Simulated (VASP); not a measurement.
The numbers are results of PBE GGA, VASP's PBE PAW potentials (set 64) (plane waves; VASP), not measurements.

A VASP calculation is set up with these files.

KPOINTS:
```
Automatic mesh
0
Gamma
7 7 3
0 0 0
```

**POSCAR**
```
Cl2
1
    3.2642050000    -2.0574700000     0.0000000000
    3.2642050000     2.0574700000     0.0000000000
    0.0000000000     0.0000000000     8.4024000000
Cl
4
Direct
  0.8729650000   0.1255330000   0.6073630000
  0.1111940000   0.8815060000   0.3903310000
  0.6165320000   0.3702900000   0.1026190000
  0.3993090000   0.6226710000   0.8996870000
```

**INCAR**
```
ALGO  =  Normal
EDIFF  =  1E-6
ENCUT  =  300
GGA  =  PE
ISIF  =  2
ISMEAR  =  0
LASPH  =  .TRUE.
LCHARG  =  .FALSE.
LREAL  =  .FALSE.
LWAVE  =  .FALSE.
NELM  =  100
PREC  =  Accurate
SIGMA  =  0.01
SYSTEM  =  Cl2
```

POTCAR, in this order: Cl (PBE.64 set). Program: vasp_std.

What VASP printed:

OSZICAR:
```
       N       E                     dE             d eps       ncg     rms          rms(c)
DAV:   1     0.163960568620E+03    0.16396E+03   -0.95951E+03  2672   0.859E+02
DAV:   2     0.251245010232E+01   -0.16145E+03   -0.15919E+03  3872   0.212E+02
DAV:   3    -0.760661315478E+01   -0.10119E+02   -0.10095E+02  3166   0.653E+01
DAV:   4    -0.772592924356E+01   -0.11932E+00   -0.11927E+00  3410   0.818E+00
DAV:   5    -0.772758788675E+01   -0.16586E-02   -0.16586E-02  3130   0.924E-01    0.161E+01
DAV:   6    -0.737930925892E+01    0.34828E+00   -0.25070E-01  2914   0.334E+00    0.106E+01
DAV:   7    -0.727213671162E+01    0.10717E+00   -0.55744E-01  2976   0.485E+00    0.871E-01
DAV:   8    -0.725953183697E+01    0.12605E-01   -0.68961E-02  2820   0.185E+00    0.426E-01
DAV:   9    -0.725966645837E+01   -0.13462E-03   -0.17316E-03  3418   0.288E-01    0.160E-01
DAV:  10    -0.725976602538E+01   -0.99567E-04   -0.43465E-04  3318   0.141E-01    0.459E-02
DAV:  11    -0.725974290970E+01    0.23116E-04   -0.89923E-05  2920   0.667E-02    0.194E-02
DAV:  12    -0.725974392475E+01   -0.10151E-05   -0.24401E-05  3516   0.335E-02    0.555E-03
DAV:  13    -0.725974446008E+01   -0.53533E-06   -0.28067E-06  2438   0.123E-02
   1 F= -.72597445E+01 E0= -.72597445E+01  d E =-.435371E-46
```

### OUTCAR
```
------------------------ aborting loop because EDIFF is reached ----------------------------------------
  FORCE on cell =-STRESS in cart. coord.  units (eV):
  Direction    XX          YY          ZZ          XY          YZ          ZX
  --------------------------------------------------------------------------------------
  Total        0.4626769      0.2623150     -0.0966479      0.0242836     -1.5830706     -0.0873962
  in kB        6.5681655      3.7238270     -1.3720145      0.3447298    -22.4732861     -1.2406774
  external PRESSURE =       2.9733260 kB  Pullay stress =       0.0000000 kB
  volume of cell :      112.86
      direct lattice vectors                 reciprocal lattice vectors
     3.264205000 -2.057470000  0.000000000     0.153176654 -0.243016909  0.000000000
     3.264205000  2.057470000  0.000000000     0.153176654  0.243016909  0.000000000
     0.000000000  0.000000000  8.402400000     0.000000000  0.000000000  0.119013615
 POSITION                                       TOTAL-FORCE (eV/Angst)
 -----------------------------------------------------------------------------------
      3.25930     -1.53782      5.10331         0.000655     -0.391176     -0.709199
      3.24038      1.58489      3.27972         0.003203      0.386254      0.728789
      3.22119     -0.50664      0.86225        -0.005868     -0.374176      0.827033
      3.33595      0.45956      7.55953         0.002011      0.379099     -0.846623
 -----------------------------------------------------------------------------------
    total drift:                                0.000314      0.000111     -0.000810
  FREE ENERGIE OF THE ION-ELECTRON SYSTEM (eV)
  ---------------------------------------------------
  free  energy   TOTEN  =        -7.2597444601 eV

  energy  without entropy=       -7.2597444601  energy(sigma->0) =       -7.25974446
```
(Selected blocks of OUTCAR.)

At this cut-off the stress carries a Pulay error, which pulls relaxed volumes low.

The structure comes from a computed database's Cl2 entry; how it stands against other phases isn't given here. The cell was not relaxed at this level, atoms are displaced from their ideal sites.
